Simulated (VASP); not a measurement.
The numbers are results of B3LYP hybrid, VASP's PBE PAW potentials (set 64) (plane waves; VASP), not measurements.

A VASP calculation is set up with these files.

KPOINTS:
```
kpoints
0
Gamma
  4 4 4
0 0 0
```

### POSCAR
```
NaI
1
    0.0000000000     3.1616850000     3.1616850000
    3.1616850000     0.0000000000     3.1616850000
    3.1616850000     3.1616850000     0.0000000000
Na I
1 1
Direct
  0.0000000000   0.0000000000   0.0000000000
  0.5000000000   0.5000000000   0.5000000000
```

### INCAR
```
AEXX=0.2
AGGAC=0.81
AGGAX=0.72
ALDAC=0.19
ALGO=Normal
EDIFF=1E-6
ENCUT=300
GGA=B3
HFRCUT=-1
ISIF=2
ISMEAR=0
ISYM=3
LASPH=T
LCHARG=F
LHFCALC=T
LMAXMIX=4
LREAL=F
LWAVE=F
NELM=100
PREC=Accurate
PRECFOCK=Fast
SIGMA=0.01
SYSTEM=NaI
```

POTCAR, in this order: Na_pv I (PBE.64 set). Program: vasp_std.

Q: What will the output report for the number of irreducible k-points (NKPTS), largest plane-wave count, number of space-group operations, FFT grid (NGX, NGY, NGZ)?

A: 
| Property | Value |
|---|---|
| number of irreducible k-points (NKPTS) | 8 |
| largest plane-wave count | 754 |
| number of space-group operations | 48 |
| FFT grid (NGX, NGY, NGZ) | 28 × 28 × 28 |

The structure is rock-salt NaI from a computed database's entry, with its cell scaled; how it stands against other phases isn't given here. The cell was not relaxed at this level. The k-mesh is coarse (spacing up to 0.43 per Å, 2π included), so energies from this run may not be converged in it; the counts above simply follow from the set-up. The run is one of a series of settings (AEXX = 0.2, AGGAC = 0.81, AGGAX = 0.72, ALDAC = 0.19, GGA = B3, HFRCUT = -1, ISYM = 3, LHFCALC = .TRUE., PRECFOCK = Fast, KPOINTS 4×4×4 Γ-centred mesh against the base run), some of them coarse on purpose.
